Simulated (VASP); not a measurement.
Calculation: PBE GGA, VASP's PBE PAW potentials (set 64) (plane waves; VASP).

VASP input:

INCAR:
```
SYSTEM = As
PREC = Accurate; ENCUT = 400; LREAL = .FALSE.
LASPH = .TRUE.
EDIFF = 1E-6; NELM = 100; ALGO = Normal
LMAXMIX = 4
ISMEAR = 1; SIGMA = 0.1
GGA = PE
ISIF = 2
LWAVE = .FALSE.; LCHARG = .FALSE.
```

POSCAR:
```
As
7.1774060
  0.5000000000  -0.2671126588   0.0000000000
  0.5000000000   0.2671126588   0.0000000000
  0.3695319730   0.0000000000   0.4428627836
As
2
Cartesian
  0.3108837579  -0.0000000000   0.1005298519
  1.0633172151  -0.0000000000   0.3423329317
```

File KPOINTS:
```
Automatic mesh
0
Gamma
10 10 10
0 0 0
```

POTCAR, in this order: As (PBE.64 set). Program: vasp_std.

Output

OSZICAR:
```
       N       E                     dE             d eps       ncg     rms          rms(c)
DAV:   1     0.254872019311E+02    0.25487E+02   -0.37466E+03  5084   0.747E+02
DAV:   2    -0.831514650788E+01   -0.33802E+02   -0.32790E+02  7873   0.112E+02
DAV:   3    -0.932413760546E+01   -0.10090E+01   -0.10061E+01  5925   0.234E+01
DAV:   4    -0.932911037028E+01   -0.49728E-02   -0.49716E-02  6401   0.173E+00
DAV:   5    -0.932912269906E+01   -0.12329E-04   -0.12328E-04  5816   0.749E-02    0.330E+00
DAV:   6    -0.931758002977E+01    0.11543E-01   -0.76493E-03  5734   0.647E-01    0.199E+00
DAV:   7    -0.931242074520E+01    0.51593E-02   -0.15505E-02  5652   0.962E-01    0.840E-02
DAV:   8    -0.931251115879E+01   -0.90414E-04   -0.87089E-04  5240   0.221E-01    0.383E-02
DAV:   9    -0.931255832652E+01   -0.47168E-04   -0.84925E-05  5949   0.711E-02    0.137E-02
DAV:  10    -0.931255954584E+01   -0.12193E-05   -0.72643E-06  5735   0.185E-02    0.459E-03
DAV:  11    -0.931255960569E+01   -0.59859E-07   -0.13478E-06  3950   0.936E-03
   1 F= -.93125596E+01 E0= -.93125550E+01  d E =-.137888E-04
```

**OUTCAR**
```
------------------------ aborting loop because EDIFF is reached ----------------------------------------
  FORCE on cell =-STRESS in cart. coord.  units (eV):
  Direction    XX          YY          ZZ          XY          YZ          ZX
  --------------------------------------------------------------------------------------
  Total        1.2508163      0.2168904      0.4780847      0.0000000      0.0000000     -0.4739953
  in kB       45.8181891      7.9448318     17.5125428      0.0000000      0.0000000    -17.3627474
  external PRESSURE =      23.7585212 kB  Pullay stress =       0.0000000 kB
  volume of cell :       43.74
      direct lattice vectors                 reciprocal lattice vectors
     3.588703000 -1.917176000  0.000000000     0.139326102 -0.260800260 -0.116255985
     3.588703000  1.917176000  0.000000000     0.139326102  0.260800260 -0.116255985
     2.652281000  0.000000000  3.178606000     0.000000000  0.000000000  0.314603320
 POSITION                                       TOTAL-FORCE (eV/Angst)
 -----------------------------------------------------------------------------------
      2.23134      0.00000      0.72154         0.607936      0.000000     -0.069616
      7.63186      0.00000      2.45706        -0.607936      0.000000      0.069616
 -----------------------------------------------------------------------------------
    total drift:                               -0.000001      0.000000      0.000000
  FREE ENERGIE OF THE ION-ELECTRON SYSTEM (eV)
  ---------------------------------------------------
  free  energy   TOTEN  =        -9.3125596057 eV

  energy  without entropy=       -9.3125458169  energy(sigma->0) =       -9.31255501
```
(Selected blocks of OUTCAR.)

The compound is As in the a7 structure. The cell was not relaxed at this level.
